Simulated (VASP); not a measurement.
Data:

```
Tc
1.0
    1.39740    -2.42037     0.00000
    1.39740     2.42037     0.00000
    0.00000     0.00000     4.47780
Tc
2
Direct
  0.36594   0.71993   0.25000
  0.66667   0.33333   0.75000
```

Calculation: PBE GGA, VASP's PBE PAW potentials (set 64) (plane waves; VASP 6.6.1). Settings: 400 eV cut-off, 11×11×6 Γ-centred mesh, first-order Methfessel-Paxton smearing of 0.10 eV, potentials Tc_pv.

Task: The ions are relaxed. Which structure does the run end with?

Result: 
```
Tc
1.0
    1.39740    -2.42037     0.00000
    1.39740     2.42037     0.00000
    0.00000     0.00000     4.47780
Tc
2
Direct
  0.34972   0.69372   0.25000
  0.68289   0.35955   0.75000
```
Space group P6_3/mmc (194), at a tolerance of 0.03 Å.

Task: How much energy does the relaxation gain?

Result: The energy (σ→0) changes by -10.1 meV/atom, in 8 ionic steps.

```
step  E(σ→0) (eV)  max force (eV/Å)  pressure (GPa)  volume (Å³)
----  -----------  ----------------  --------------  -----------
1        -20.6184             0.270          -14.32        30.29
2        -20.6248             0.222          -14.42        30.29
3        -20.6375             0.072          -14.60        30.29
4        -20.6384             0.034          -14.59        30.29
5        -20.6385             0.016          -14.59        30.29
6        -20.6385             0.017          -14.59        30.29
7        -20.6386             0.011          -14.59        30.29
8        -20.6386             0.006          -14.59        30.29
```

The compound is Tc in the hcp structure. In the starting cell atoms are displaced from their ideal sites. This run relaxes the ions in a fixed cell. Symmetry was kept, so distortions that lower it aren't found.
